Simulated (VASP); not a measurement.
Given:

```xyz
4
Lattice="4.7908 0.0000 0.0000 0.0000 4.7908 0.0000 0.0000 0.0000 4.7908" Properties=species:S:1:pos:R:3 pbc="T T T"
Ho     0.0000     0.0000     0.0000
Pb     0.0000     2.3954     2.3954
Pb     2.3954     0.0000     2.3954
Pb     2.3954     2.3954     0.0000
```

All values below come from PBEsol GGA, VASP's PBE PAW potentials (set 64) (plane waves; VASP). Settings: 480 eV cut-off, 6×6×6 Γ-centred mesh, first-order Methfessel-Paxton smearing of 0.10 eV, potentials Ho_3 Pb_d.

The 4f electrons are frozen in the core of the lanthanide potential, so 4f levels and their magnetism are missing.

Stress in GPa, positive for a compressed cell; the cube axes lie along x, y and z, and the ions stay on their sites.

```
strain                        σxx    σyy    σzz
--------------------------  -----  -----  -----
none                        -0.04  -0.04  -0.04
εyy = -0.5 %                 0.21   0.35   0.21
εxx = -1.5 %, εzz = -1.5 %   1.93   1.72   1.93
```

### Question
Fit C11 and C12 to these rows, and predict the stress for εxx = +3.0 %.

### Answer
Least squares on Δσ_i = −C11 ε_i − C12 (ε_j + ε_k) over all components shown gives C11 = 73 GPa and C12 = 58 GPa, and so σxx, σyy, σzz = -2.24, -1.78, -1.78 GPa. The run gave -1.70, -1.59, -1.59 GPa; the difference holds non-linear terms and errors of the k-mesh and smearing, which these rows can't tell apart. The small difference C11 − C12 is the least certain: the rows disagree on it strongly, and in a metal it needs a test with denser meshes, which wasn't made here. Take the fitted constants as rough.

Left out are shears, moved atoms, failed runs and, from the fit, strains over 2.5 %.

The structure comes from a computed database's HoPb3 entry (Pm-3m); how it stands against other phases isn't given here. The electron count is odd and the run is not spin-polarised, which forces a metal.
